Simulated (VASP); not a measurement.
Calculation: PBE GGA, VASP's PBE PAW potentials (set 64) (plane waves; VASP 6.6.1).

The input files of a VASP run:

File POSCAR:
```
TaS2
1
    3.5928710000     0.0000000000     0.0000000000
   -1.7964350000     3.1115170000     0.0000000000
    0.0000000000     0.0000000000    16.9203150000
Ta S
1 2
Direct
  0.0000000000   0.0000000000   0.5000000000
  0.3333330000   0.6666670000   0.5862960000
  0.6666670000   0.3333330000   0.4137040000
```

KPOINTS:
```
Automatic mesh
0
Gamma
6 6 1
0 0 0
```

INCAR:
```
# general
SYSTEM  = TaS2
PREC    = Accurate
ENCUT   = 300
LREAL   = .False.
LASPH   = .True.

# electronic loop
EDIFF   = 1E-6
NELM    = 100
ALGO    = Normal
LMAXMIX = 6

# smearing
ISMEAR  = -1
SIGMA   = 0.05

# functional
GGA     = PE

# ions
ISIF    = 2

# output
LWAVE   = .False.
LCHARG  = .False.
```

POTCAR, in this order: Ta_pv S (PBE.64 set). Program: vasp_std.

The resulting files:

File OSZICAR:
```
       N       E                     dE             d eps       ncg     rms          rms(c)
DAV:   1     0.951362735396E+02    0.95136E+02   -0.86093E+03   266   0.756E+02
DAV:   2    -0.146175723797E+02   -0.10975E+03   -0.10746E+03   252   0.197E+02
DAV:   3    -0.247448876540E+02   -0.10127E+02   -0.10015E+02   301   0.584E+01
DAV:   4    -0.249094471562E+02   -0.16456E+00   -0.16423E+00   281   0.835E+00
DAV:   5    -0.249140946112E+02   -0.46475E-02   -0.45935E-02   309   0.122E+00    0.167E+01
DAV:   6    -0.230063388227E+02    0.19078E+01   -0.10207E+01   245   0.192E+01    0.953E+00
DAV:   7    -0.229183269277E+02    0.88012E-01   -0.72835E-01   273   0.525E+00    0.337E+00
DAV:   8    -0.229085249363E+02    0.98020E-02   -0.98595E-02   287   0.216E+00    0.522E-01
DAV:   9    -0.229067037272E+02    0.18212E-02   -0.64200E-03   303   0.576E-01    0.286E-01
DAV:  10    -0.229060555440E+02    0.64818E-03   -0.22914E-03   273   0.318E-01    0.102E-01
DAV:  11    -0.229059456719E+02    0.10987E-03   -0.17327E-04   301   0.855E-02    0.564E-02
DAV:  12    -0.229058678813E+02    0.77791E-04   -0.10396E-04   294   0.482E-02    0.348E-02
DAV:  13    -0.229058961749E+02   -0.28294E-04   -0.82470E-05   273   0.469E-02    0.219E-02
DAV:  14    -0.229059685411E+02   -0.72366E-04   -0.41834E-05   273   0.272E-02    0.123E-02
DAV:  15    -0.229059975776E+02   -0.29036E-04   -0.55530E-06   270   0.104E-02    0.471E-03
DAV:  16    -0.229060414692E+02   -0.43892E-04   -0.64671E-06   256   0.925E-03    0.615E-03
DAV:  17    -0.229060650130E+02   -0.23544E-04   -0.71349E-07   210   0.321E-03    0.399E-03
DAV:  18    -0.229060952137E+02   -0.30201E-04   -0.29595E-06   249   0.531E-03    0.245E-03
DAV:  19    -0.229060983908E+02   -0.31771E-05   -0.13077E-07   217   0.142E-03    0.602E-04
DAV:  20    -0.229061008089E+02   -0.24181E-05   -0.16122E-07   203   0.114E-03    0.325E-04
DAV:  21    -0.229061010877E+02   -0.27876E-06   -0.11642E-08   189   0.416E-04
   1 F= -.22906101E+02 E0= -.22899445E+02  d E =-.133128E-01
```

OUTCAR:
```
------------------------ aborting loop because EDIFF is reached ----------------------------------------
  FORCE on cell =-STRESS in cart. coord.  units (eV):
  Direction    XX          YY          ZZ          XY          YZ          ZX
  --------------------------------------------------------------------------------------
  Total       -4.3508016     -4.3508001     -1.3924433     -0.0000007     -0.0000000      0.0000000
  in kB      -36.8517079    -36.8516946    -11.7941283     -0.0000059     -0.0000000      0.0000000
  external PRESSURE =     -28.4991769 kB  Pullay stress =       0.0000000 kB
  volume of cell :      189.16
      direct lattice vectors                 reciprocal lattice vectors
     3.592871000  0.000000000  0.000000000     0.278328946  0.160693276  0.000000000
    -1.796435000  3.111517000  0.000000000     0.000000000  0.321386642  0.000000000
     0.000000000  0.000000000 16.920315000     0.000000000  0.000000000  0.059100555
  FREE ENERGIE OF THE ION-ELECTRON SYSTEM (eV)
  ---------------------------------------------------
  free  energy   TOTEN  =       -22.9061010877 eV

  energy  without entropy=      -22.8927883005  energy(sigma->0) =      -22.89944469
```
(Selected blocks of OUTCAR.)

### OUTCAR
```
 val. band max:       -1.9235060319   @ k =   0.0000   0.0000   0.0000

 cond. band min:      -1.6062094223   @ k =   0.3333   0.1667   0.0000


 Fermi energy:        -1.7246735375

 k-point     1 :       0.0000    0.0000    0.0000
  band No.  band energies     occupation
      1     -37.5530      2.00000
      2     -37.5529      2.00000
      3     -37.4865      2.00000
      4     -16.0721      2.00000
      5     -14.6753      2.00000
      6      -7.4145      2.00000
      7      -5.9661      2.00000
      8      -5.9661      2.00000
      9      -4.0529      2.00000
     10      -3.0621      2.00000
     11      -3.0621      2.00000
     12      -1.9235      1.96320
     13      -1.9235      1.96319
     14      -1.1026      0.00001
     15       1.9192      0.00000

 k-point     2 :       0.1667   -0.0000    0.0000
  band No.  band energies     occupation
      1     -37.5863      2.00000
      2     -37.5607      2.00000
      3     -37.4805      2.00000
      4     -15.7655      2.00000
      5     -14.6772      2.00000
      6      -7.0795      2.00000
      7      -6.4273      2.00000
      8      -5.8083      2.00000
      9      -4.7408      2.00000
     10      -3.7947      2.00000
     11      -3.6631      2.00000
     12      -1.9258      1.96482
     13      -1.0794      0.00000
     14      -0.5403      0.00000
     15       1.1811      0.00000

 k-point     3 :       0.3333   -0.0000    0.0000
  band No.  band energies     occupation
      1     -37.6524      2.00000
      2     -37.5763      2.00000
      3     -37.4686      2.00000
      4     -15.1045      2.00000
      5     -14.6370      2.00000
      6      -7.3090      2.00000
      7      -6.5034      2.00000
      8      -5.8293      2.00000
      9      -5.6794      2.00000
     10      -4.2266      2.00000
     11      -4.1021      2.00000
     12      -2.3445      1.99999
     13      -0.4112      0.00000
     14      -0.0166      0.00000
     15       1.9369      0.00000
...
```

At this cut-off the stress carries a Pulay error, which pulls relaxed volumes low. The cell holds a wide vacuum, so values per volume refer to the whole cell. Unless said otherwise, spin-orbit coupling is left out, though it shifts the bands of the heavy elements here.

The cell is a sheet with vacuum, built from a generated structure.
